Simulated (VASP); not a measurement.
Consider the following.

```
C
1.0
    0.00000     1.78672     1.78672
    1.78672     0.00000     1.78672
    1.78672     1.78672     0.00000
C
2
Direct
  0.00000   0.00000   0.00000
  0.25000   0.25000   0.25000
```

Computed with PBE GGA, VASP's PBE PAW potentials (set 64) (plane waves; VASP). Numerical set-up: 520 eV cut-off, 16×16×16 Γ-centred mesh, Gaussian smearing of 0.010 eV, potentials C.

Q: Give the direction-averaged independent-particle dielectric function (no local fields, no excitons; the rises and dips between neighbouring points are largely noise of the k-mesh).

A: 
```csv
ħω (eV),ε₁,ε₂
0.00,5.96,0.00
0.40,5.97,0.00
0.80,5.99,0.00
1.30,6.04,0.00
1.70,6.10,0.00
2.10,6.17,0.00
2.60,6.30,0.00
3.00,6.42,0.00
3.40,6.58,0.00
3.90,6.84,0.00
4.30,7.10,0.00
4.70,7.45,0.00
5.20,8.12,0.00
5.60,8.84,1.01
6.00,9.78,4.79
6.50,9.65,2.43
6.90,8.10,5.46
7.40,9.72,5.13
7.80,9.41,3.14
8.20,9.29,1.29
8.70,8.89,6.31
9.10,9.63,7.59
9.50,11.14,7.31
10.00,9.77,10.21
10.40,13.46,10.29
10.80,12.46,20.09
11.30,1.73,17.14
11.70,-0.49,28.93
12.10,-9.66,7.32
12.60,-4.68,4.51
13.00,-2.23,5.91
13.50,-1.48,12.03
```
ε₂ is strongest from about 11.0 to 11.8 eV, where the separate spikes on this mesh shouldn't be read as distinct peaks of the material; ε₁(0) averages 5.96, so the electronic refractive index below the gap tends to √5.96 = 2.44.

The compound is C in the diamond structure. It was relaxed first.
